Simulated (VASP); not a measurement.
Computed with PBEsol GGA, VASP's PBE PAW potentials (set 64) (plane waves; VASP).

The input files of a VASP run:

### INCAR
```
! general
SYSTEM   =  NbN
PREC     =  Accurate
ENCUT    =  520
LREAL    =  .FALSE.
LASPH    =  .TRUE.
ICHARG   =  11

! electronic loop
EDIFF    =  1E-7
NELM     =  100
ALGO     =  Normal
LMAXMIX  =  4

! smearing
ISMEAR   =  0
SIGMA    =  0.05

! functional
GGA      =  PS

! output
LWAVE    =  .FALSE.
LCHARG   =  .FALSE.
LORBIT   =  11
```

POSCAR:
```
NbN
1
    0.0000000000     2.1886747133     2.1886747133
    2.1886747133    -0.0000000000     2.1886747133
    2.1886747133     2.1886747133     0.0000000000
Nb N
1 1
Direct
  1.0000000000   0.0000000000   0.0000000000
  0.5000000000   0.5000000000   0.5000000000
```

File KPOINTS:
```
k-points along high-symmetry lines
15
Line-mode
Reciprocal
  0.000000   0.000000   0.000000 ! GAMMA
  0.500000   0.000000   0.500000 ! X

  0.500000   0.000000   0.500000 ! X
  0.625000   0.250000   0.625000 ! U

  0.375000   0.375000   0.750000 ! K
  0.000000   0.000000   0.000000 ! GAMMA

  0.000000   0.000000   0.000000 ! GAMMA
  0.500000   0.500000   0.500000 ! L

  0.500000   0.500000   0.500000 ! L
  0.500000   0.250000   0.750000 ! W

  0.500000   0.250000   0.750000 ! W
  0.500000   0.000000   0.500000 ! X
```

POTCAR, in this order: Nb_sv N (PBE.64 set). Program: vasp_std. Read from the step before: CHGCAR.

What VASP printed:

**OUTCAR**
```
 ion  position               nearest neighbor table
   1  0.000  0.000  0.000-   2 2.19   2 2.19   2 2.19   2 2.19   2 2.19   2 2.19
   2  0.500  0.500  0.500-   1 2.19   1 2.19   1 2.19   1 2.19   1 2.19   1 2.19
  LATTYP: Found a face centered cubic cell.
 ALAT       =     4.3773494266
 Subroutine PRICEL returns:
 Original cell was already a primitive cell.
 Subroutine GETGRP returns: Found 48 space group operations
The static configuration has the point symmetry O_h .
The dynamic configuration has the point symmetry O_h .
 Subroutine INISYM returns: Found 48 space group operations
   k-points           NKPTS =     90   k-points in BZ     NKDIM =     90   number of bands    NBANDS=     13
   number of dos      NEDOS =    301   number of ions     NIONS =      2
   total plane-waves  NPLWV =  13824
   dimension x,y,z NGX =    24 NGY =   24 NGZ =   24
   dimension x,y,z NGXF=    48 NGYF=   48 NGZF=   48
   ions per type =               1   1
   PREC   = accura    normal or accurate (medium, high low for compatibility)
   ISTART =      0    job   : 0-new  1-cont  2-samecut
   ICHARG =     11    charge: 1-file 2-atom 10-const
   ISPIN  =      1    spin polarized calculation?
   LNONCOLLINEAR =      F non collinear calculations
   LSORBIT =      F    spin-orbit coupling
   INIWAV =      1    electr: 0-lowe 1-rand  2-diag
   ENCUT  =  520.0 eV  38.22 Ry    6.18 a.u.   5.76  5.76  5.76*2*pi/ulx,y,z
   NELM   =    100;   NELMIN=  2; NELMDL= -5     # of ELM steps
   EDIFF  = 0.1E-06   stopping-criterion for ELM
   LREAL  =      F    real-space projection
   NLSPLINE    = F    spline interpolate recip. space projectors
   LMAXMIX     =    4 max onsite mixed and CHGCAR
   VOSKOWN=      0    Vosko Wilk Nusair interpolation
   EDIFFG = 0.1E-05   stopping-criterion for IOM
   NSW    =      0    number of steps for IOM
   NBLOCK =      1;   KBLOCK =      1    inner block; outer block
   IBRION =     -1    ionic relax: 0-MD 1-quasi-New 2-CG
   NFREE  =      0    steps in history (QN), initial steepest desc. (CG)
   ISIF   =      2    stress and relaxation
   ISYM   =      2    0-nonsym 1-usesym 2-fastsym
   TEIN   =    0.0    initial temperature
   TEBEG  =    0.0;   TEEND  =   0.0 temperature during run
   SMASS  =  -3.00    Nose mass-parameter (am)
   PSTRESS=    0.0 pullay stress
   NELECT =      18.0000    total number of electrons
   EFERMI =   0.00;   METHOD = LEGACY
   ISMEAR =     0;   SIGMA  =   0.05  broadening in eV -4-tet -1-fermi 0-gaus
   IALGO  =     38    algorithm
   LDIAG  =      T    sub-space diagonalisation (order eigenvalues)
   IMIX   =      4    mixing-type and parameters
     AMIX     =   0.40;   BMIX     =  1.00
     AMIX_MAG =   1.60;   BMIX_MAG =  1.00
     AMIN     =   0.10
   GGA     = PS    functional components
   VOSKOWN =     0    Vosko Wilk Nusair interpolation
   LHFCALC =     F    Hartree Fock is set to
   LHFONE  =     F    Hartree Fock one center treatment
   AEXX    =    0.0000 exact exchange contribution
   IVDW    =     0    specifies the selected vdW correction
   LEPSILON=     F    determine dielectric tensor
   LRPA    =     F    only Hartree local field effects (RPA)
  energy-cutoff  :      520.00
  volume of cell :       20.97
      direct lattice vectors                 reciprocal lattice vectors
     0.000000000  2.188674713  2.188674713    -0.228448749  0.228448749  0.228448749
     2.188674713  0.000000000  2.188674713     0.228448749 -0.228448749  0.228448749
     2.188674713  2.188674713  0.000000000     0.228448749  0.228448749 -0.228448749
 k-point     1 :   0.0000 0.0000 0.0000  plane waves:     537
 k-point     2 :   0.0357 0.0000 0.0357  plane waves:     541
 k-point     3 :   0.0714 0.0000 0.0714  plane waves:     552
 k-point     4 :   0.1071 0.0000 0.1071  plane waves:     556
 k-point     5 :   0.1429 0.0000 0.1429  plane waves:     564
 k-point     6 :   0.1786 0.0000 0.1786  plane waves:     564
 k-point     7 :   0.2143 0.0000 0.2143  plane waves:     568
 k-point     8 :   0.2500 0.0000 0.2500  plane waves:     560
 k-point     9 :   0.2857 0.0000 0.2857  plane waves:     568
 k-point    10 :   0.3214 0.0000 0.3214  plane waves:     568
...
```

OSZICAR:
```
       N       E                     dE             d eps       ncg     rms          rms(c)
DAV:   1     0.169352801699E+03    0.16935E+03   -0.10632E+04  2348   0.147E+03
DAV:   2    -0.109159498444E+02   -0.18027E+03   -0.17377E+03  2753   0.500E+02
DAV:   3    -0.196722360308E+02   -0.87563E+01   -0.83226E+01  3343   0.924E+01
DAV:   4    -0.201720043883E+02   -0.49977E+00   -0.49842E+00  3404   0.215E+01
DAV:   5    -0.201902531056E+02   -0.18249E-01   -0.18239E-01  3546   0.327E+00
DAV:   6    -0.201908036231E+02   -0.55052E-03   -0.55051E-03  3419   0.465E-01
DAV:   7    -0.201908086664E+02   -0.50434E-05   -0.50428E-05  3319   0.401E-02
DAV:   8    -0.201908087529E+02   -0.86425E-07   -0.87466E-07  2559   0.516E-03
   1 F= -.20190809E+02 E0= -.20190406E+02  d E =-.806191E-03
```

File OUTCAR:
```
 val. band max:       13.2398031086   @ k =   0.2143   0.2143   0.2143

 cond. band min:      13.2791168294   @ k =   0.1339   0.1339   0.2679



 k-point     1 :       0.0000    0.0000    0.0000
  band No.  band energies     occupation
      1     -42.2402      2.00000
      2     -17.9069      2.00000
      3     -17.9069      2.00000
      4     -17.9069      2.00000
      5      -3.6025      2.00000
      6      10.6844      2.00000
      7      10.6844      2.00000
      8      10.6844      2.00000
      9      11.9852      2.00000
     10      11.9852      2.00000
     11      11.9852      2.00000
     12      13.8742      0.00000
     13      13.8742      0.00000

 k-point     2 :       0.0357    0.0000    0.0357
  band No.  band energies     occupation
      1     -42.2378      2.00000
      2     -17.9216      2.00000
      3     -17.9115      2.00000
      4     -17.9115      2.00000
      5      -3.5636      2.00000
      6      10.3344      2.00000
      7      10.5682      2.00000
      8      10.5682      2.00000
      9      11.9264      2.00000
     10      12.1633      2.00000
     11      12.1633      2.00000
     12      13.8931      0.00000
     13      14.2080      0.00000

 k-point     3 :       0.0714    0.0000    0.0714
  band No.  band energies     occupation
      1     -42.2308      2.00000
      2     -17.9643      2.00000
      3     -17.9249      2.00000
      4     -17.9249      2.00000
      5      -3.4514      2.00000
      6       9.5807      2.00000
      7      10.3329      2.00000
      8      10.3329      2.00000
      9      11.7585      2.00000
     10      12.5814      2.00000
     11      12.5814      2.00000
     12      13.9490      0.00000
     13      14.8847      0.00000

 k-point     4 :       0.1071    0.0000    0.1071
  band No.  band energies     occupation
      1     -42.2194      2.00000
      2     -18.0313      2.00000
      3     -17.9464      2.00000
      4     -17.9464      2.00000
...
```

The density is held fixed in this step, so its total energy and stress have no physical meaning.

The compound is NbN in the rock salt structure, the cubic δ form, which competes with hexagonal ones. It was relaxed first.
